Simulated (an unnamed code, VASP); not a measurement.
# Mo2SeS3 in two plane-wave programs

Wanted: the spread between two codes on one cell, functional and k mesh. The cell is generated by rule, not measured, and may not be a known phase. The cell is taken from a series of runs on this material, whose earlier steps may have relaxed, scaled, displaced or heated it; both programs get it as it stands.

Main program and level: unnamed code; plane waves, with VASP 6.6.1 beside it; PBEsol.

The structure was built from a prototype and need not be the compound's stable phase.

## 1. The structure

The structure is trigonal, space group P3m1 (No. 156). The conventional cell has a = 3.144 Å, b = 3.144 Å, c = 11.780 Å, α = 90.00°, β = 90.00°, γ = 120.00°. Mo has 6 S at 2.39 Å nearest. Mo has 3 S at 2.38 Å and 3 Se at 2.50 Å nearest. Nearest to S lie 3 Mo at 2.39 Å. S has 3 Mo at 2.39 Å nearest. Nearest to S lie 3 Mo at 2.38 Å. Nearest to Se lie 3 Mo at 2.50 Å. It derives from Mo1S1Se1. Farther neighbours and most contacts between anions are not listed.

## 2. The unnamed code: G0W0 gap, PBEsol

The unnamed code runs on its PAW soft_1 files.

Quasiparticle shifts depend on high empty states and on the cores, so they are the hardest test of two PAW sets.

The input, input.yaml:

```yaml
crystal:
  lattice:
    - [3.1444730757, 0.0, 0.0]
    - [-1.5722365378, 2.7231935651, 0.0]
    - [0.0, 0.0, 11.7798069796]
  atoms:
    - { symbol: Mo, position: [0.3333333333, 0.6666666667, 0.244121805] }
    - { symbol: S, position: [0.6666666667, 0.3333333333, 0.375572156] }
    - { symbol: S, position: [0.6666666667, 0.3333333333, 0.1123964636] }
    - { symbol: Mo, position: [0.0, 0.0, 0.7569898928] }
    - { symbol: S, position: [0.3333333333, 0.6666666667, 0.8873050472] }
    - { symbol: Se, position: [0.3333333333, 0.6666666667, 0.6116433664] }
kpoints:
  mp_grid: { grid: [9, 9, 2] }
hamiltonian:
  xc: pbesol
  pseudopotentials: { kind: paw, paw: { folder: soft_1 }, xc_functional: pbe }
scf:
  occupations: { method: fixed }
gw:
  n_empty_bands: 420
  ecut_chi: 150.0
  qp_bands: [v2, c2]
  qp_kpoints: band_edges
  screening: { model: contour_deformation }
```

The run is started by

```console
> dft run input.yaml --threads 2 --pin off --max-ram 92160MiB --backend cuda --events-out ev --progress --plain --runs-dir out --devices 1 --max-vram 13GiB
```

Numbers of over 12 decimals in the logs are rounded to 6 here.

The log of the run:

```text
GPUs: using 1 of 1 available (devices: 1).
Engine: dft, x86_64-unknown-linux-gnu
Pseudopotentials: kind: paw
Pseudopotential: Mo, paw, valence charge 14, recommended cutoff 420 eV (normal), soft_1/Mo.paw
Pseudopotential: S, paw, valence charge 6, recommended cutoff 420 eV (normal), soft_1/S.paw
Pseudopotential: Se, paw, valence charge 16, recommended cutoff 420 eV (normal), soft_1/Se.paw
Functional definition: PBEsol
  exchange = pbesol_x
  correlation = pbesol_c
device memory: the entry about to start is reckoned to put 1.4 GiB on a device that reports 53.9 GiB free (of which the cap on the GPU budget leaves the run 13.0 GiB)
GPU FFT provider: cuFFT
GPU libraries: cuBLAS 13.8.2, cuFFT 12.4.0, cuSOLVER 12.3.4
Crystal: 6 atoms, lattice volume = 100.871 Å³
Basis set: ecut = 420 eV, 1971 PW (Γ)
Bands: 38, of which v1, the nominal top of the filled ones, is band 31 counted from 1 (30 counted from 0)
Symmetry: 6 space group operations
Space group: P3m1 (ITA 156), of the structure as read, at distance tolerance 4.7e-5 Å
k-points: 24 of 162 (time reversal used)
Non-local potential: Mo, projectors of the file, l = 0: 3, l = 1: 2, l = 2: 2, l = 3: 1
Non-local potential: S, projectors of the file, l = 0: 2, l = 1: 2, l = 2: 1
Non-local potential: Se, projectors of the file, l = 0: 2, l = 1: 2, l = 2: 3, l = 3: 1
PAW form: soft (Blöchl's): semilocal exchange-correlation on the pseudo side does not see the compensation charge
PAW frozen core: Mo, regenerated for the run's functional, and the local potential with it (the file was generated under x = pbe(κ = 0.804, μ = 0.219515), c = pbe(β = 0.066725))
PAW frozen core: S, regenerated for the run's functional, and the local potential with it (the file was generated under x = pbe(κ = 0.804, μ = 0.219515), c = pbe(β = 0.066725))
PAW frozen core: Se, regenerated for the run's functional, and the local potential with it (the file was generated under x = pbe(κ = 0.804, μ = 0.219515), c = pbe(β = 0.066725))
PAW one-centre angular grid: Mo, 590 points (default); XC on 64 Gauss nodes
PAW one-centre angular grid: S, 110 points (default); XC on 64 Gauss nodes
PAW one-centre angular grid: Se, 590 points (default); XC on 64 Gauss nodes
Initial density: superposition of atomic densities (chi_scale 0.1, normalization cell, long waves kept (reshape's long-wave potential 0.26 eV rms))
Initial wavefunctions: pseudopotential atomic-orbital guess
GPU buffer pool allocated for 46080 grid points (all kernels)
GPU transforms: local potential and band sums: pruned to the plane-wave sphere, on 24×24×80
Functional: x = pbesol(κ = 0.804, μ = 0.123457), c = pbesol(β = 0.046)
SCF iter   1: F=—  HF=-17880.998157 eV  |F-HF|=—  |Δ(HF+E_count)|=         —  Δρ=5.71e-2  dr2=7.00e0  ethr=3.10e-3  ⟨swp⟩=5.1  Hψ=3527  notcnv=0  defer=104
preconditioner: auto → Resta (q_TF=auto, 2.516 Å⁻¹)  ε∞=8.0  [insulator: Δε(μ)=0.350 eV  Ē_g=8.399 eV  n_scr=26 (ndim 8)  ℏωp=22.2 eV  f_vac=0.000  ε∞_Penn≈8.0]
SCF iter   2: F=—  HF=-17879.652615 eV  |F-HF|=—  |Δ(HF+E_count)|=    1.35e0  Δρ=2.85e-2  dr2=1.66e0  ethr=3.10e-3  ⟨swp⟩=2.8  Hψ=1562  notcnv=0  defer=90
SCF iter   3: F=—  HF=-17879.257092 eV  |F-HF|=—  |Δ(HF+E_count)|=   3.96e-1  Δρ=1.29e-2  dr2=2.80e-1  ethr=2.67e-3  ⟨swp⟩=2.5  Hψ=1273  notcnv=0  defer=111
SCF iter   4: F=—  HF=-17879.201279 eV  |F-HF|=—  |Δ(HF+E_count)|=   5.58e-2  Δρ=4.06e-3  dr2=3.10e-2  ethr=4.52e-4  ⟨swp⟩=2.9  Hψ=1497  notcnv=0  defer=117
SCF iter   5: F=—  HF=-17879.198630 eV  |F-HF|=—  |Δ(HF+E_count)|=   2.65e-3  Δρ=1.94e-3  dr2=7.87e-3  ethr=4.99e-5  ⟨swp⟩=3.0  Hψ=1238  notcnv=0  defer=120
SCF iter   6: F=—  HF=-17879.198382 eV  |F-HF|=—  |Δ(HF+E_count)|=   2.49e-4  Δρ=6.97e-4  dr2=8.06e-4  ethr=1.27e-5  ⟨swp⟩=2.7  Hψ=1219  notcnv=0  defer=120
SCF iter   7: F=—  HF=-17879.198546 eV  |F-HF|=—  |Δ(HF+E_count)|=   1.64e-4  Δρ=3.92e-4  dr2=4.06e-4  ethr=1.30e-6  ⟨swp⟩=2.6  Hψ=1420  notcnv=0  defer=120
SCF iter   8: F=—  HF=-17879.198529 eV  |F-HF|=—  |Δ(HF+E_count)|=   1.67e-5  Δρ=1.01e-4  dr2=2.82e-5  ethr=6.56e-7  ⟨swp⟩=2.0  Hψ=1117  notcnv=0  defer=111
SCF iter   9: F=—  HF=-17879.198535 eV  |F-HF|=—  |Δ(HF+E_count)|=   5.57e-6  Δρ=3.15e-5  dr2=1.13e-6  ethr=4.55e-8  ⟨swp⟩=2.0  Hψ=1222  notcnv=0  defer=108
SCF iter  10: F=—  HF=-17879.198536 eV  |F-HF|=—  |Δ(HF+E_count)|=   1.38e-6  Δρ=9.02e-6  dr2=1.08e-7  ethr=1.82e-9  ⟨swp⟩=2.0  Hψ=1466  notcnv=0  defer=108
SCF iter  11: F=-17879.198536 eV  HF=-17879.198536 eV  |F-HF|=2.60e-8  |Δ(HF+E_count)|=   4.81e-8  Δρ=2.98e-6  dr2=1.53e-8  ethr=1.61e-10  ⟨swp⟩=10.8  Hψ=4149  notcnv=0
SCF 1 converged in 11 iterations: F = -17879.198536 eV  dr2 = 1.53e-8
  greatest PAW one-centre occupation: 1.000 electrons in one spin orbital (limit 2), on the Se atom at site 5 (counted from 0), in its partial waves of l = 2
[...]
k-point 1: bands = [... 27 lower, 11.2200, 11.2200, 12.5354, 12.9571, 14.7256, 14.7256, 14.9333, 14.9333, ... 3 higher]
  k-point 2: bands = [... 27 lower, 10.9801, 11.3586, 12.1027, 12.5771, 14.6084, 14.6783, 14.7374, 15.0239, ... 3 higher]
  k-point 23: bands = [... 27 lower, 9.7037, 9.9642, 11.8798, 12.3363, 13.6629, 14.1289, 14.6543, 14.7990, ... 3 higher]
--- G₀W₀: contour deformation, 8 samples at zero and on the imaginary axis and 2 off it, 162 q-points, 420 empty bands' worth ---
  eigenvalues of the whole cell's RPA ε∞ on this k-mesh (on a slab, of 1 + 4πα/V) = 9.5640, 16.4128, 16.4128; static W/v taken at q = 0 is 0.072593
  bands read: the sum over 451 bands ends inside a degenerate multiplet in 1 slot, whose members it reads at an even weight; the widest, k=0: bands 451 to 452 (counted from 1) at 1/2 each
  gw.qp_kpoints: band_edges: 19 of 24 stored k-points solved, in 1 pass; an edge of the gap read off the rows below is read off those points alone
    valence top: of the k-points left out ik 16 came nearest to being solved in a further pass, in band 31 (counted from 1, as in the quasiparticle table): it holds the edge there only if its correction is more favourable than any solved in that band by at least 0.907 eV; those differ by 0.382 eV
    conduction bottom: of the k-points left out ik 15 came nearest to being solved in a further pass, in band 32 (counted from 1, as in the quasiparticle table): it holds the edge there only if its correction is more favourable than any solved in that band by at least 0.535 eV; those differ by 0.242 eV
    ik  band        ε_KS         Σx   Σc(E_QP)       V_xc       Z   E_QP_lin       E_QP  E_QP is
     0    30     12.0908   -18.5889     1.4064   -16.8201  0.7587    11.7265    11.7283  root
     0    31     13.0439   -19.5992     0.2987   -19.2411  0.7461    12.9845    12.9845  root
     0    32     14.7156   -13.7255    -4.3708   -18.4194  0.7464    15.0405    15.0387  root
     0    33     14.7156   -13.7255    -4.3708   -18.4194  0.7464    15.0405    15.0387  root
     1    30     12.5354   -19.4235     0.5989   -18.7306  0.7500    12.4413    12.4414  root
     1    31     12.9571   -19.3227     0.5395   -18.6576  0.7484    12.8315    12.8316  root
     1    32     14.7256   -13.7258    -4.3866   -18.4355  0.7461    15.0506    15.0487  root
     1    33     14.7256   -13.7258    -4.3866   -18.4355  0.7461    15.0506    15.0487  root
     2    30     12.1027   -18.7558     1.3289   -17.0937  0.7587    11.7681    11.7695  root
     2    31     12.5771   -19.2725     0.6302   -18.5450  0.7468    12.4798    12.4799  root
     2    32     14.6084   -13.8734    -4.4493   -18.6755  0.7482    14.9633    14.9612  root
     2    33     14.6783   -13.9429    -4.3066   -18.5121  0.7378    14.9423    14.9409  root
     3    30     12.2602   -19.3201     0.7682   -18.4310  0.7500    12.1392    12.1394  root
     3    31     12.5796   -19.2383     0.7431   -18.3677  0.7477    12.4519    12.4521  root
     3    32     14.5788   -13.8551    -4.4531   -18.6708  0.7501    14.9437    14.9415  root
     3    33     14.7426   -14.0414    -4.3189   -18.6175  0.7343    15.0012    14.9998  root
     4    30     11.4291   -19.0044     1.3254   -17.4783  0.7475    11.2278    11.2284  root
     4    31     11.7293   -18.9571     1.3149   -17.4572  0.7433    11.5437    11.5443  root
     4    32     13.9101   -13.8326    -4.0710   -18.2084  0.7513    14.2162    14.2149  root
     4    33     14.3232   -14.3619    -4.1818   -18.8458  0.7392    14.6269    14.6253  root
     6    30     11.2805   -18.9003     1.3655   -17.4351  0.7363    11.1808    11.1809  root
     6    31     11.3799   -19.3790     1.5095   -17.6494  0.7486    11.1591    11.1598  root
     6    32     14.0025   -14.3766    -4.3149   -19.0750  0.7443    14.3885    14.3860  root
     6    33     14.1508   -15.3729    -4.4051   -20.1954  0.7357    14.5714    14.5682  root
[...]
22    30     11.8541   -19.1632     0.3621   -18.8589  0.7449    11.9120    11.9120  root
    22    31     12.2842   -19.0502     0.3594   -18.7433  0.7458    12.3366    12.3367  root
    22    32     13.6606   -16.1644    -3.9908   -20.5891  0.7398    14.0973    14.0945  root
    22    33     14.1706   -16.0407    -4.1172   -20.5855  0.7382    14.6011    14.5981  root
    23    30     11.8798   -19.2374     0.3684   -18.9238  0.7450    11.9345    11.9346  root
    23    31     12.3363   -19.2012     0.3567   -18.8934  0.7459    12.3852    12.3852  root
    23    32     13.6629   -16.1509    -3.9894   -20.5727  0.7399    14.0981    14.0954  root
    23    33     14.1289   -15.8457    -4.1240   -20.4034  0.7392    14.5656    14.5625  root
```

It took 2.1 min on 1 × NVIDIA H100 80GB HBM3 (shared by up to 6 runs) with 2 threads of AMD EPYC 7R13 (Zen 3), shared host; peak memory 2.4 GiB.

(Part 1 of 2 ends here.)

[Lines on the potential files, build, host, timing and source positions are cut from VASP's logs without a mark.]

[Logs are printed without paths, hosts, clocks, repeated set-up lines and the standing remarks that a program may print on its own settings, such as how far it seeks lower states.]

[Hosts, paths, dates, database ids (printed as entryN), source tags and the programs' standing remarks are cut or masked in the printed files.]

[VASP runs that did not converge can be left out without a line of their own.]
